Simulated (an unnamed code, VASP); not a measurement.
# Te2W in two plane-wave programs, part 2 of 2

Aim: how closely do two programs agree when they are given the same cell, functional and k mesh? The cell is taken from a series of runs on this material, whose earlier steps may have relaxed, scaled, displaced or heated it; both programs get it as it stands.

VASP 6.6.1 and the unnamed code.

So far: The structure; VASP: zone-centre phonons, LDA.

## Step 3: unnamed code: zone-centre phonons, LDA

Level of this step: the unnamed code beside VASP: Kohn-Sham DFT, plane waves, LDA (unnamed code).

The unnamed code runs on its PAW soft_1 files.

The same cell, functional (in two slightly different forms), mesh and smearing now go to the unnamed code, which takes its cutoff from its data sets.

File input.yaml:

```yaml
crystal:
  lattice:
    - [3.5851051493, 0.0, 0.0]
    - [-1.7925525746, 2.9569448899, 0.0]
    - [0.0, 0.0, 30.424]
  atoms:
    - { symbol: W, position: [0.0, 0.0, 0.328687878] }
    - { symbol: Te, position: [0.3388357574, 0.6776715148, 0.3882832025] }
    - { symbol: Te, position: [0.6611642426, 0.3223284852, 0.2690925535] }
  periodic: [true, true, false]
kpoints:
  mp_grid: { grid: [15, 15, 1] }
hamiltonian:
  xc: lda
  pseudopotentials: { kind: paw, paw: { folder: soft_1 }, xc_functional: pbe }
scf:
  occupations: { method: methfessel_paxton, width: 0.2 }
output:
  eigenvalues: true
phonons:
  method: dfpt
```

The run is started by

```console
dft run input.yaml --threads 4 --pin off --max-ram 16384MiB --backend cpu --events-out ev --progress --plain --runs-dir out
```

Numbers of over 12 decimals in the logs are rounded to 6 here.

The log of the run:

```text
Warning: crystal.symmetry: narrowed to the stabiliser of the run's FFT grids — unitary ops 4 → 2. A phonons.method: dfpt run fills in the rows of the dynamical matrix that it does not solve by its symmetry operations, which is exact only for operations that map its FFT grids onto themselves: filled in by any other, the frequencies could depend on the order in which like atoms are typed, or, by more than the grids' own error, on where the crystal sits among the grids' points. Excluded: 2 operations. The run can therefore solve more perturbations, solve them on more k-points, or both, and cost more. [rest of the remark cut]
Engine: dft, aarch64-unknown-linux-gnu
Pseudopotentials: kind: paw
Pseudopotential: W, paw, valence charge 14, recommended cutoff 420 eV (normal), soft_1/W.paw
Pseudopotential: Te, paw, valence charge 16, recommended cutoff 420 eV (normal), soft_1/Te.paw
Functional definition: SPW92
  exchange = slater_x
  correlation = pw_c
Crystal: 3 atoms, lattice volume = 322.524 Å³
Basis set: ecut = 420 eV, 6253 PW (Γ), exchange–correlation on 48×48×432 points (8 copies of the dense FFT grid, shifted against one another)
Bands: 28, of which v1, the nominal top of the filled ones, is band 23 counted from 1 (22 counted from 0)
Symmetry: 4 space group operations
k-points: 64 of 225 (irreducible under 2 space group operations, time reversal used)
Non-local potential: W, projectors of the file, l = 0: 3, l = 1: 2, l = 2: 2, l = 3: 1
Non-local potential: Te, projectors of the file, l = 0: 2, l = 1: 2, l = 2: 2, l = 3: 1
PAW form: soft (Blöchl's): semilocal exchange-correlation on the pseudo side does not see the compensation charge
PAW frozen core: W, regenerated for the run's functional, and the local potential with it (the file was generated under x = pbe(κ = 0.804, μ = 0.219515), c = pbe(β = 0.066725))
PAW frozen core: Te, regenerated for the run's functional, and the local potential with it (the file was generated under x = pbe(κ = 0.804, μ = 0.219515), c = pbe(β = 0.066725))
PAW one-centre angular grid: W, 590 points (default); XC on 64 Gauss nodes
PAW one-centre angular grid: Te, 590 points (default); XC on 64 Gauss nodes
Initial density: superposition of atomic densities (neutral atoms: chi_scale 0, normalization atom)
Initial wavefunctions: pseudopotential atomic-orbital guess
Functional: x = slater, c = lda
SCF iter   1: F=—  HF=-23785.269636 eV  |F-HF|=—  |Δ(HF+E_count)|=         —  Δρ=1.44e-2  dr2=3.04e0  ethr=3.10e-3  ⟨swp⟩=15.3  Hψ=13903  notcnv=0
preconditioner: auto → LDOS  [metal: Δε(μ)=0.066 eV  Ē_g=7.695 eV  σ=0.200 eV  W_gap=0.27  n_scr=18 (ndim 8)  ℏωp=8.8 eV  f_vac=0.739  D(μ)=0.60/eV (n_scr^D=4)  β→1.0]
SCF iter   2: F=—  HF=-23786.179486 eV  |F-HF|=—  |Δ(HF+E_count)|=   9.10e-1  S|Δr|=    0.00e0  Δρ=2.31e-2  dr2=1.15e1  ethr=3.10e-3  ⟨swp⟩=5.3  Hψ=5271  notcnv=0  defer=1  recentre
SCF iter   3: F=—  HF=-23784.795031 eV  |F-HF|=—  |Δ(HF+E_count)|=    1.38e0  S|Δr|=    0.00e0  Δρ=5.15e-3  dr2=3.52e-1  ethr=3.10e-3  ⟨swp⟩=5.4  Hψ=5964  notcnv=0  defer=4
SCF iter   4: F=—  HF=-23784.739980 eV  |F-HF|=—  |Δ(HF+E_count)|=   5.51e-2  S|Δr|=    0.00e0  Δρ=5.74e-4  dr2=2.01e-3  ethr=7.66e-4  ⟨swp⟩=3.0  Hψ=3246  notcnv=0  defer=2
SCF iter   5: F=—  HF=-23784.739125 eV  |F-HF|=—  |Δ(HF+E_count)|=   8.54e-4  S|Δr|=    0.00e0  Δρ=1.66e-4  dr2=1.11e-4  ethr=4.36e-6  ⟨swp⟩=4.2  Hψ=4480  notcnv=0  defer=2
SCF iter   6: F=—  HF=-23784.739114 eV  |F-HF|=—  |Δ(HF+E_count)|=   1.15e-5  S|Δr|=    0.00e0  Δρ=5.80e-5  dr2=1.23e-5  ethr=2.42e-7  ⟨swp⟩=3.7  Hψ=4177  notcnv=0  defer=2
SCF iter   7: F=—  HF=-23784.739117 eV  |F-HF|=—  |Δ(HF+E_count)|=   3.48e-6  S|Δr|=    0.00e0  Δρ=1.88e-5  dr2=7.87e-7  ethr=2.68e-8  ⟨swp⟩=3.3  Hψ=3955  notcnv=0  defer=2
SCF iter   8: F=—  HF=-23784.739199 eV  |F-HF|=—  |Δ(HF+E_count)|=   8.16e-5  S|Δr|=    0.00e0  Δρ=4.18e-6  dr2=2.69e-8  ethr=1.71e-9  ⟨swp⟩=4.3  Hψ=4444  notcnv=0  defer=2
SCF iter   9: F=—  HF=-23784.739199 eV  |F-HF|=—  |Δ(HF+E_count)|=   1.82e-7  S|Δr|=    0.00e0  Δρ=8.37e-7  dr2=1.62e-9  ethr=5.84e-11  ⟨swp⟩=3.1  Hψ=3840  notcnv=0  defer=2
SCF iter  10: F=—  HF=-23784.739199 eV  |F-HF|=—  |Δ(HF+E_count)|=   1.82e-8  S|Δr|=    0.00e0  Δρ=1.49e-7  dr2=1.08e-10  ethr=3.51e-12  ⟨swp⟩=3.9  Hψ=4257  notcnv=0  defer=2
SCF iter  11: F=-23784.739199 eV  HF=-23784.739199 eV  |F-HF|=9.46e-11  |Δ(HF+E_count)|=   1.89e-9  S|Δr|=    0.00e0  Δρ=3.27e-8  dr2=4.29e-12  ethr=1.00e-12  ⟨swp⟩=17.2  Hψ=15187  notcnv=0
SCF 1 converged in 11 iterations: F = -23784.739199 eV  dr2 = 4.29e-12
  greatest PAW one-centre occupation: 0.999 electrons in one spin orbital (limit 2), on the W atom at site 0 (counted from 0), in its partial waves of l = 0
DFPT response loops at Γ: preconditioner auto → none (partly filled bands, converged f_vac=0.743); β = 0.50; Broyden in place of MSR1
SCF converged after 11 iterations
Stability not checked: this state was not tested for a lower state beside it, because cold or Methfessel-Paxton smearing, or corrected tetrahedra, fill the levels in a way that the test cannot read (fill_not_monotonic; see scf.lower_state_search)
Free energy (F): -23784.739199 eV
Harris-Foulkes:  -23784.739199 eV  (|F-HF|=9.46e-11)
Internal energy: -23784.740584 eV  (E = F + TS)
E sigma→0 (E₀):  -23784.739545 eV
Entropy (-TS):   0.001385 eV (0.462 meV/atom)
Fermi energy:    -4.231629 eV
--- Per-component energies (eV) ---
  E_band       = -1417.878398
  E_kinetic    = 771.888364
  E_local      = -107833.768306  (includes V_loc(G=0)·N_el)
  E_nonlocal   = 125.141608
  E_hartree    = 53461.385130
  E_xc         = -509.921714
  E_vxc        = -436.849798  (∫ρ·V_xc dr)
  E_paw        = -17363.938599  (= ΣΔE_a)
  E_vpaw       = -967.060569  (= ΣTr[D̂ρ^β])
  E_aug_tail   = 0.000288  (compensation charges beyond the density's cutoff)
  E_ewald      = 47562.832111
  E_core_change = 1.640534  (= ΣΔE_core)
  E_smearing   = 0.001385  (= −TS)
  E_closure    = -0.000000  (closes the sum)
  Σ components = -23784.739199   (vs F -23784.739199, Δ=0.00e0)
--- Band table (eV; the first three rows and the last of 64) ---
  k-point 0: bands = [... 19 lower, -6.9226, -5.5931, -5.2572, -4.8569, -3.3703, -2.9416, -0.9024 (-0.9032°), -0.5908, ... 1 higher]
  k-point 1: bands = [... 19 lower, -6.6643, -5.6180, -5.3974, -4.9905, -3.2943, -3.2486, -0.9083, -0.7160, ... 1 higher]
  k-point 2: bands = [... 19 lower, -6.4961, -5.9141, -5.6873, -5.2640, -3.6741, -3.1941, -1.6509 (-1.6509°), -0.9463, ... 1 higher]
  k-point 63: bands = [... 19 lower, -8.1003, -7.9120, -6.9487, -4.4865, -4.0538, -3.2895, -2.6479, -0.9299, ... 1 higher]
  ° read free of the cell's end (the report's vacuum.weakly_bound_levels)
--- Phonons (Γ-DFPT): 9 representative perturbations + reference, on 64 of 225 k-points (Σ response iterations 35) ---
  ASR residual: 5.470e-5 → 0.000e0 eV/Å²; symmetrization residual: 2.288e-5 eV/Å²
  The last average, over the group as it would stand without the narrowing to the FFT grids, took up to 6.910e-6 eV/Å² of the zone centre's force constants
  ASR residual per site (eV/Å²): 5.47e-5 1.61e-5 1.88e-5
  Γ frequencies (cm⁻¹): 0.00 0.00 0.00 117.68 120.01 141.56 153.50 165.81 218.45
  non-analytic LO–TO correction: not included (Born effective charges unavailable; polar crystals: no LO–TO splitting at Γ)
```

Run time: 2.2 min. Hardware: 4 threads of Arm Neoverse V2, shared host; peak memory 1.9 GiB.

In the SCF lines HF is the Harris–Foulkes energy and dr2 the Hartree energy of the density residual, in eV; the loop may stop once dr2 is under the threshold and the program's other checks hold. Hψ counts applications of the Hamiltonian.

## Step 4: Comparison

Known differences besides the potentials themselves: the unnamed code cuts the interaction across the vacuum, VASP repeats the sheet without a dipole correction; the data sets hold 46 valence electrons in the unnamed code (on its PAW soft_1 files) and 18 in VASP; the cutoff is 420 eV in the unnamed code and 600 eV in VASP; VASP's log shows a relativistic correction to its local exchange, the unnamed code's none. Total energies have different zeros and are not compared.

The two programs side by side:

```
             quantity  unnamed  VASP  difference
optical mode 1 (cm⁻¹)   117.7  117.5     +0.12 %
optical mode 2 (cm⁻¹)   120.0  119.9     +0.06 %
optical mode 3 (cm⁻¹)   141.6  140.5     +0.74 %
optical mode 4 (cm⁻¹)   153.5  152.5     +0.65 %
optical mode 5 (cm⁻¹)   165.8  167.2     -0.81 %
optical mode 6 (cm⁻¹)   218.4  217.9     +0.27 %
```

Modes are paired by rising frequency, not by their patterns, so a pair may set unlike modes beside each other; they are those without the splitting of longitudinal modes. Where the cell holds vacuum, a pressure given here is an average over it and none of the material.

## Step 5: What came out

```json
{
  "r.m.s. difference of the optical zone-centre modes, each program's sorted by frequency (zone-centre phonons, LDA)": "0.84 cm⁻¹",
  "difference in optical mode 5 (zone-centre phonons, LDA)": "-0.8 %"
}
```

In words: The r.m.s. difference of the optical zone-centre modes, each program's sorted by frequency is 0.84 cm⁻¹ (zone-centre phonons, LDA). The data sets hold unlike numbers of valence electrons (46 in the unnamed code and 18 in VASP), so part of the differences may come from the potentials. Among the rows given in per cent, the largest difference of the zone-centre phonons, LDA pair is in optical mode 5, -0.8 %. Such differences can come from data sets, numerical settings and the points named under the comparisons, not from the functional's error against experiment.

[Lines on the potential files, build, host, timing and source positions are cut from VASP's logs without a mark.]

[Logs are printed without paths, hosts, clocks, repeated set-up lines and the standing remarks that a program may print on its own settings, such as how far it seeks lower states.]

[Hosts, paths, dates, database ids (printed as entryN), source tags and the programs' standing remarks are cut or masked in the printed files.]

[VASP runs that did not converge can be left out without a line of their own.]
